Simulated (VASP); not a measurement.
OSZICAR of a VASP run on CrSb (relaxed from the zinc blende structure, space group F-43m):

OSZICAR:
```
       N       E                     dE             d eps       ncg     rms          rms(c)
DAV:   1     0.682387767010E+02    0.68239E+02   -0.78474E+03  3084   0.923E+02
DAV:   2    -0.114218466552E+02   -0.79661E+02   -0.75764E+02  2554   0.242E+02
DAV:   3    -0.143519390997E+02   -0.29301E+01   -0.28723E+01  2980   0.507E+01
DAV:   4    -0.144103062529E+02   -0.58367E-01   -0.58320E-01  3172   0.682E+00
DAV:   5    -0.144117850830E+02   -0.14788E-02   -0.14788E-02  3217   0.923E-01    0.102E+01
DAV:   6    -0.150226202481E+02   -0.61084E+00   -0.18057E+01  2591   0.490E+01    0.147E+01
DAV:   7    -0.132333670485E+02    0.17893E+01   -0.88176E+00  2533   0.375E+01    0.436E+00
DAV:   8    -0.132640169711E+02   -0.30650E-01   -0.29362E-01  2494   0.415E+00    0.150E+00
DAV:   9    -0.132655027887E+02   -0.14858E-02   -0.10734E-01  2824   0.269E+00    0.691E-01
DAV:  10    -0.132632033668E+02    0.22994E-02   -0.14073E-02  2727   0.141E+00    0.381E-01
DAV:  11    -0.132637645507E+02   -0.56118E-03   -0.12218E-03  2929   0.293E-01    0.194E-01
DAV:  12    -0.132640579351E+02   -0.29338E-03   -0.85916E-04  2893   0.236E-01    0.105E-01
DAV:  13    -0.132640687970E+02   -0.10862E-04   -0.52024E-05  2752   0.598E-02    0.814E-02
DAV:  14    -0.132640673305E+02    0.14665E-05   -0.35215E-05  2769   0.576E-02    0.326E-02
DAV:  15    -0.132640680123E+02   -0.68179E-06   -0.55360E-06  2957   0.228E-02
   1 F= -.13264068E+02 E0= -.13264047E+02  d E =-.132641E+02  mag=     3.0000
       N       E                     dE             d eps       ncg     rms          rms(c)
DAV:   1    -0.132748715393E+02   -0.10804E-01   -0.13615E-01  2534   0.541E+00    0.981E-01
DAV:   2    -0.132768340705E+02   -0.19625E-02   -0.12847E-01  2570   0.471E+00    0.124E+00
DAV:   3    -0.132642613934E+02    0.12573E-01   -0.35918E-02  2570   0.256E+00    0.133E-01
DAV:   4    -0.132641587063E+02    0.10269E-03   -0.16805E-03  2564   0.235E-01    0.104E-01
DAV:   5    -0.132640968004E+02    0.61906E-04   -0.17350E-04  2787   0.140E-01    0.404E-02
DAV:   6    -0.132640946738E+02    0.21266E-05   -0.48720E-06  2909   0.176E-02    0.303E-02
DAV:   7    -0.132640922618E+02    0.24119E-05   -0.32223E-06  2799   0.152E-02    0.825E-03
DAV:   8    -0.132640922158E+02    0.46031E-07   -0.23538E-07  1347   0.517E-03
   2 F= -.13264092E+02 E0= -.13264079E+02  d E =-.242034E-04  mag=     3.0000
       N       E                     dE             d eps       ncg     rms          rms(c)
DAV:   1    -0.132669391898E+02   -0.28469E-02   -0.34887E-02  2529   0.275E+00    0.502E-01
DAV:   2    -0.132675725915E+02   -0.63340E-03   -0.34601E-02  2578   0.244E+00    0.642E-01
DAV:   3    -0.132642037741E+02    0.33688E-02   -0.89995E-03  2583   0.128E+00    0.603E-02
DAV:   4    -0.132641761779E+02    0.27596E-04   -0.46207E-04  2644   0.135E-01    0.520E-02
DAV:   5    -0.132641573245E+02    0.18853E-04   -0.56493E-05  2753   0.818E-02    0.194E-02
DAV:   6    -0.132641563517E+02    0.97280E-06   -0.24705E-06  2411   0.129E-02
   3 F= -.13264156E+02 E0= -.13264139E+02  d E =-.883393E-04  mag=     3.0000
```

Q: Which electronic solver shows in the log?

A: It is blocked Davidson (ALGO = Normal, or the opening steps of other solvers). The INCAR had ALGO = Normal.

Q: How was spin treated?

A: Collinear spin (ISPIN = 2): the summary line carries one mag value, 3.00 μB in the cell.

Q: Can the final energy be trusted as converged?

A: The calculation finished and met its thresholds. It stopped with EDIFF = 1E-6, NELM = 100, NSW = 60 and EDIFFG = -0.01 after 3 ionic steps (PBEsol GGA, plane waves, VASP's PBE PAW potentials (set 64)).

The structure was generated: CrSb was put into the zinc blende type (F-43m), which need not be its known phase. This run relaxes it. Symmetry was kept, so distortions that lower it aren't found. The start is the result of an earlier pass.
